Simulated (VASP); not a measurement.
Calculation: PBEsol GGA, VASP's PBE PAW potentials (set 64) (plane waves; VASP).

Input for VASP

**KPOINTS**
```
Regular mesh
0
G
  8 8 8
```

**INCAR**
```
# general
SYSTEM   =  AuAl2
PREC     =  Accurate
ENCUT    =  480
LREAL    =  .False.
LASPH    =  .True.

# electronic loop
EDIFF    =  1E-7
NELM     =  100
ALGO     =  Normal
LMAXMIX  =  6

# smearing
ISMEAR   =  1
SIGMA    =  0.1

# functional
GGA      =  PS

# ions
IBRION   =  2
NSW      =  40
ISIF     =  3
EDIFFG   =  -0.01
PSTRESS  =  200

# output
LWAVE    =  .False.
LCHARG   =  .False.
```

File POSCAR:
```
AuAl2
1
    0.0000000000     2.8734041665     2.8734041665
    2.8734041665    -0.0000000000     2.8734041665
    2.8734041665     2.8734041665     0.0000000000
Al Au
2 1
Direct
  0.2500000000   0.2500000000   0.2500000000
  0.7500000000   0.7500000000   0.7500000000
  0.0000000000   0.0000000000   0.0000000000
```

POTCAR, in this order: Al Au (PBE.64 set). Program: vasp_std.

Unless said otherwise, spin-orbit coupling is left out, though it shifts the bands of the heavy elements here.

### Question
Predict the energy per atom (σ→0, without the PV term) and band gap (on the k-mesh).

### Answer

* **energy per atom (σ→0)**: -4.375 eV/atom
* **band gap (on the k-mesh)**: none (metal, semimetal or under 0.01 eV)

**OSZICAR**
```
...
DAV:   7    -0.131672897716E+02    0.86097E-01   -0.26198E-01   748   0.610E+00    0.199E+00
DAV:   8    -0.131257543564E+02    0.41535E-01   -0.20398E-02   824   0.112E+00    0.430E-01
DAV:   9    -0.131242738686E+02    0.14805E-02   -0.26378E-03   820   0.606E-01    0.210E-01
DAV:  10    -0.131243326815E+02   -0.58813E-04   -0.15649E-04   780   0.121E-01    0.354E-02
DAV:  11    -0.131243236166E+02    0.90649E-05   -0.57413E-06   868   0.203E-02    0.119E-02
DAV:  12    -0.131243237174E+02   -0.10076E-06   -0.47533E-07   768   0.573E-03    0.342E-03
DAV:  13    -0.131243237907E+02   -0.73323E-07   -0.18649E-07   564   0.511E-03
   1 F= -.72013534E+01 E0= -.72009315E+01  d E =-.720135E+01
```

The compound is AuAl2 in the fluorite structure. It was relaxed first under an external pressure of 20 GPa. F and E0 in the last line of OSZICAR include the PV term, which the energy per atom leaves out. The electron count is odd and the run is not spin-polarised, which forces a metal.
